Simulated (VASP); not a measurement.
These are PBEsol GGA, VASP's PBE PAW potentials (set 64) (plane waves; VASP) values and carry that method's errors.

VASP input:

File KPOINTS:
```
Automatic
0
Gamma
8 8 4
```

POSCAR:
```
ZnS
1
    3.7833463437     0.0000000000     0.0000000000
   -1.8916731719     3.2764735718     0.0000000000
    0.0000000000     0.0000000000     6.1989690584
Zn S
2 2
Direct
  0.3333330000   0.6666670000  -0.0311341646
  0.6666670000   0.3333330000   0.4688658354
  0.3333330000   0.6666670000   0.4061341646
  0.6666670000   0.3333330000   0.9061341646
```

**INCAR**
```
SYSTEM  =  ZnS
PREC  =  Accurate; ENCUT  =  400; LREAL  =  F
LASPH  =  T
EDIFF  =  1E-7; NELM  =  100; ALGO  =  Normal
LMAXMIX  =  4
ISMEAR  =  0; SIGMA  =  0.01
GGA  =  PS
ISIF  =  2
LWAVE  =  F; LCHARG  =  F
DIPOL  =  0.123 0.137 0.151
LCALCPOL  =  T
```

POTCAR, in this order: Zn S (PBE.64 set). Program: vasp_std.

Output

**OSZICAR**
```
       N       E                     dE             d eps       ncg     rms          rms(c)
DAV:   1     0.213072949615E+03    0.21307E+03   -0.15186E+04  1320   0.166E+03
DAV:   2     0.326694602194E+01   -0.20981E+03   -0.20425E+03  1440   0.342E+02
DAV:   3    -0.151912525820E+02   -0.18458E+02   -0.18399E+02  1560   0.109E+02
DAV:   4    -0.155876435371E+02   -0.39639E+00   -0.39595E+00  1566   0.166E+01
DAV:   5    -0.155957645637E+02   -0.81210E-02   -0.81204E-02  1568   0.230E+00    0.111E+01
DAV:   6    -0.146569242547E+02    0.93884E+00   -0.25806E+00  1776   0.507E+01    0.844E+00
DAV:   7    -0.146955720584E+02   -0.38648E-01   -0.22524E+00  1410   0.902E+00    0.355E+00
DAV:   8    -0.146715854189E+02    0.23987E-01   -0.11133E-01  1836   0.495E+00    0.115E+00
DAV:   9    -0.146706756931E+02    0.90973E-03   -0.29896E-02  1812   0.298E+00    0.284E-01
DAV:  10    -0.146707948345E+02   -0.11914E-03   -0.14989E-03  1532   0.514E-01    0.216E-01
DAV:  11    -0.146709372426E+02   -0.14241E-03   -0.30536E-04  1638   0.229E-01    0.127E-01
DAV:  12    -0.146709351254E+02    0.21173E-05   -0.83415E-05  1642   0.109E-01    0.240E-02
DAV:  13    -0.146709373630E+02   -0.22376E-05   -0.61395E-06  1518   0.267E-02    0.104E-02
DAV:  14    -0.146709381409E+02   -0.77791E-06   -0.16514E-06  1520   0.200E-02    0.616E-03
DAV:  15    -0.146709377694E+02    0.37148E-06   -0.67329E-07  1776   0.106E-02    0.219E-03
DAV:  16    -0.146709377332E+02    0.36232E-07   -0.16035E-07   932   0.252E-03
   1 F= -.14670938E+02 E0= -.14670938E+02  d E =-.315427E-11
```

**OUTCAR**
```
------------------------ aborting loop because EDIFF is reached ----------------------------------------
  FORCE on cell =-STRESS in cart. coord.  units (eV):
  Direction    XX          YY          ZZ          XY          YZ          ZX
  --------------------------------------------------------------------------------------
  Total        2.9624856      2.9624847     -1.0961176     -0.0000000      0.0000000      0.0000000
  in kB       61.7681492     61.7681314    -22.8541721     -0.0000000      0.0000000      0.0000000
  external PRESSURE =      33.5607028 kB  Pullay stress =       0.0000000 kB
  volume of cell :       76.84
      direct lattice vectors                 reciprocal lattice vectors
     3.783346344  0.000000000  0.000000000     0.264316272  0.152603093  0.000000000
    -1.891673172  3.276473572  0.000000000     0.000000000  0.305206185  0.000000000
     0.000000000  0.000000000  6.198969058     0.000000000  0.000000000  0.161317147
 POSITION                                       TOTAL-FORCE (eV/Angst)
 -----------------------------------------------------------------------------------
     -0.00000      2.18432      6.00597        -0.000000      0.000000      0.832739
      1.89168      1.09216      2.90648         0.000000      0.000000      0.832739
     -0.00000      2.18432      2.51761        -0.000000      0.000000     -0.832739
      1.89168      1.09216      5.61710         0.000000     -0.000000     -0.832739
 -----------------------------------------------------------------------------------
    total drift:                               -0.000831      0.000479     -0.000211
  FREE ENERGIE OF THE ION-ELECTRON SYSTEM (eV)
  ---------------------------------------------------
  free  energy   TOTEN  =       -14.6709377332 eV

  energy  without entropy=      -14.6709377332  energy(sigma->0) =      -14.67093773

            Ionic dipole moment: p[ion]=(    -7.42293   -16.15957    10.47868 ) |e| Angst

 Total electronic dipole moment: p[elc]=(    -0.00001    -0.00000    -5.47141 ) |e| Angst
```
(Selected blocks of OUTCAR.)

The structure comes from a computed database's ZnS entry (P6_3mc); how it stands against other phases isn't given here. It was relaxed first.
